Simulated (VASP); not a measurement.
Given:

```yaml
crystal:
  lattice:
    - [5.32689, 0.00000, 0.00000]
    - [0.00000, 5.32689, 0.00000]
    - [0.00000, 0.00000, 3.95068]
  atoms:
    - { symbol: W, position: [0.50000, 0.00000, 0.93483] }
    - { symbol: W, position: [0.00000, 0.50000, 0.06517] }
    - { symbol: O, position: [0.50000, 0.00000, 0.49002] }
    - { symbol: O, position: [0.00000, 0.50000, 0.50998] }
    - { symbol: O, position: [0.25000, 0.25000, 0.00000] }
    - { symbol: O, position: [0.25000, 0.75000, 0.00000] }
    - { symbol: O, position: [0.75000, 0.75000, 0.00000] }
    - { symbol: O, position: [0.75000, 0.25000, 0.00000] }
```

Method: r2SCAN meta-GGA, VASP's PBE PAW potentials (set 64) (plane waves; VASP). Numerical set-up: 520 eV cut-off, 5×5×6 Γ-centred mesh, tetrahedra with Blöchl corrections, potentials W_sv O.

Unless said otherwise, spin-orbit coupling is left out, though it shifts the bands of the heavy elements here.

Task: Tabulate the total density of states (states/eV per cell) against energy (eV; zero at the valence-band maximum or, without a gap, the Fermi level).

Result: 
```
E (eV) | DOS (states/eV)
    -9.95 |  0.00
    -9.71 |  0.00
    -9.47 |  0.00
    -9.23 |  0.00
    -8.99 |  0.00
    -8.75 |  0.00
    -8.51 |  0.00
    -8.27 |  0.00
    -8.03 |  0.00
    -7.79 |  0.00
    -7.55 |  0.00
    -7.31 | ##### 1.51
    -7.07 | ########### 3.65
    -6.83 | ########## 3.17
    -6.59 | ########## 3.22
    -6.35 | ########## 3.31
    -6.11 | ########### 3.52
    -5.87 | ########### 3.63
    -5.63 | ######## 2.75
    -5.39 | ################ 5.44
    -5.15 | ############### 5.12
    -4.91 | ############# 4.30
    -4.67 | ################ 5.35
    -4.43 | ############## 4.73
    -4.19 | #################### 6.56
    -3.95 | #################### 6.52
    -3.71 | ###################### 7.28
    -3.47 | ####################### 7.57
    -3.23 | ###################### 7.20
    -2.99 | ################### 6.15
    -2.63 | ######### 3.04
    -2.40 | #### 1.20
    -2.16 | ###### 2.08
    -1.92 | ################## 6.13
    -1.68 | ############################## 9.95
    -1.44 | ############################ 9.19
    -1.20 | ###################### 7.46
    -0.96 | ################ 5.37
    -0.72 | ################# 5.71
    -0.48 | ############# 4.36
    -0.24 | ##### 1.59
     0.00 | # 0.31
     0.24 |  0.00
     0.48 |  0.00
     0.72 |  0.00
     0.96 |  0.03
     1.20 |  0.15
     1.44 | # 0.28
     1.68 | # 0.47
     1.92 | ## 0.65
     2.16 | #### 1.18
     2.40 | ##### 1.75
     2.64 | ###### 2.05
     2.88 | ####### 2.31
     3.12 | ######## 2.78
     3.36 | ######### 2.96
     3.60 | ####### 2.48
     3.84 | ######## 2.78
     4.08 | ############# 4.26
     4.32 | ############## 4.80
```
Within 2 eV below the valence-band maximum the largest weight inside VASP's projection spheres is O p.

The structure comes from a computed database's WO3 entry (P4/nmm); how it stands against other phases isn't given here. It was relaxed first.
